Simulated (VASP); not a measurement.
All values below come from PBEsol GGA, VASP's PBE PAW potentials (set 64) (plane waves; VASP).

The input files of a VASP run:

### KPOINTS
```
kpoints
0
gamma
6 6 4
0 0 0
```

File POSCAR:
```
Si
1.0
  3.8152310829   0.0000000000   0.0000000000
  0.0000000000   3.8152310829   0.0000000000
  0.0000000000   0.0000000000   5.4546857097
Si
4
Cartesian
  0.0000000000   0.0000000000   0.0000000000
  1.9076155415   0.0000000000   1.3636714274
  1.9076155415   1.9076155415   2.7273428548
  0.0000000000   1.9076155415   4.0910142823
```

**INCAR**
```
SYSTEM = Si
PREC = Accurate
ENCUT = 500
EDIFF = 1E-6
NELM = 100
ALGO = Normal
LREAL = .FALSE.
LASPH = .TRUE.
ISMEAR = 0
SIGMA = 0.05
GGA = PS
LWAVE = .FALSE.
LCHARG = .FALSE.
IBRION = 2
ISIF = 3
NSW = 30
EDIFFG = -0.01
LATTICE_CONSTRAINTS = .FALSE. .FALSE. .TRUE.
```

POTCAR, in this order: Si (PBE.64 set). Program: vasp_std.

The resulting files:

### OSZICAR
```
       N       E                     dE             d eps       ncg     rms          rms(c)
DAV:   1     0.306259877097E+02    0.30626E+02   -0.59996E+03   720   0.103E+03
DAV:   2    -0.211981806887E+02   -0.51824E+02   -0.46889E+02   980   0.140E+02
DAV:   3    -0.233894337217E+02   -0.21913E+01   -0.21706E+01   928   0.285E+01
DAV:   4    -0.234227422509E+02   -0.33309E-01   -0.33251E-01   884   0.437E+00
DAV:   5    -0.234234518921E+02   -0.70964E-03   -0.70918E-03   916   0.552E-01    0.712E+00
DAV:   6    -0.231051469596E+02    0.31830E+00   -0.15243E-01   816   0.217E+00    0.429E+00
DAV:   7    -0.229614086625E+02    0.14374E+00   -0.29270E-01   812   0.306E+00    0.257E-01
DAV:   8    -0.229624451223E+02   -0.10365E-02   -0.16418E-02   848   0.860E-01    0.914E-02
DAV:   9    -0.229625704920E+02   -0.12537E-03   -0.47931E-04   888   0.154E-01    0.772E-02
DAV:  10    -0.229626128051E+02   -0.42313E-04   -0.11121E-04   820   0.675E-02    0.363E-02
DAV:  11    -0.229626133689E+02   -0.56379E-06   -0.24614E-06   800   0.116E-02
   1 F= -.22962613E+02 E0= -.22962613E+02  d E =-.229626E+02
       N       E                     dE             d eps       ncg     rms          rms(c)
DAV:   1    -0.229627071594E+02   -0.94354E-04   -0.13200E-03   812   0.224E-01    0.280E-02
DAV:   2    -0.229626967171E+02    0.10442E-04   -0.48189E-05   828   0.464E-02    0.181E-02
DAV:   3    -0.229626882262E+02    0.84910E-05   -0.12981E-05   808   0.202E-02    0.474E-03
DAV:   4    -0.229626881041E+02    0.12203E-06   -0.40320E-07   492   0.482E-03
   2 F= -.22962688E+02 E0= -.22962688E+02  d E =-.747353E-04
```

File OUTCAR:
```
------------------------ aborting loop because EDIFF is reached ----------------------------------------
  FORCE on cell =-STRESS in cart. coord.  units (eV):
  Direction    XX          YY          ZZ          XY          YZ          ZX
  --------------------------------------------------------------------------------------
  Total        0.7314181      0.7314181      0.0007303      0.0000000      0.0000000      0.0000000
  in kB       14.7391047     14.7391047      0.0147168      0.0000000      0.0000000      0.0000000
  external PRESSURE =       9.8309754 kB  Pullay stress =       0.0000000 kB
  volume of cell :       79.51
      direct lattice vectors                 reciprocal lattice vectors
     3.815231083  0.000000000  0.000000000     0.262107321  0.000000000  0.000000000
     0.000000000  3.815231083  0.000000000     0.000000000  0.262107321  0.000000000
     0.000000000  0.000000000  5.462148287     0.000000000  0.000000000  0.183078149
 POSITION                                       TOTAL-FORCE (eV/Angst)
 -----------------------------------------------------------------------------------
      3.81523      0.00000      5.46215        -0.000000     -0.000000      0.000000
      1.90762      3.81523      1.36554         0.000000      0.000000     -0.000000
      1.90762      1.90762      2.73107        -0.000000     -0.000000     -0.000000
      0.00000      1.90762      4.09661         0.000000      0.000000     -0.000000
 -----------------------------------------------------------------------------------
    total drift:                               -0.000000      0.000000      0.000000
  FREE ENERGIE OF THE ION-ELECTRON SYSTEM (eV)
  ---------------------------------------------------
  free  energy   TOTEN  =       -22.9626881041 eV

  energy  without entropy=      -22.9626881041  energy(sigma->0) =      -22.96268810

 reached required accuracy - stopping structural energy minimisation
```
(Selected blocks of OUTCAR.)

### CONTCAR
```
Si
   1.00000000000000
     3.8152310829000000    0.0000000000000000    0.0000000000000000
     0.0000000000000000    3.8152310829000000    0.0000000000000000
     0.0000000000000000    0.0000000000000000    5.4621482871953617
  Si
     4
Direct
     1.0000000000000000    0.0000000000000000    1.0000000000000000
     0.5000000000000000    1.0000000000000000    0.2500000000000000
     0.5000000000000000    0.5000000000000000    0.5000000000000000
     0.0000000000000000    0.5000000000000000    0.7500000000000000
```

The compound is Si in the diamond structure. This bulk cell, without surfaces, stands for a strained film: its two in-plane axes are held equally compressed, and only c relaxes. Symmetry was kept, so distortions that lower it aren't found.
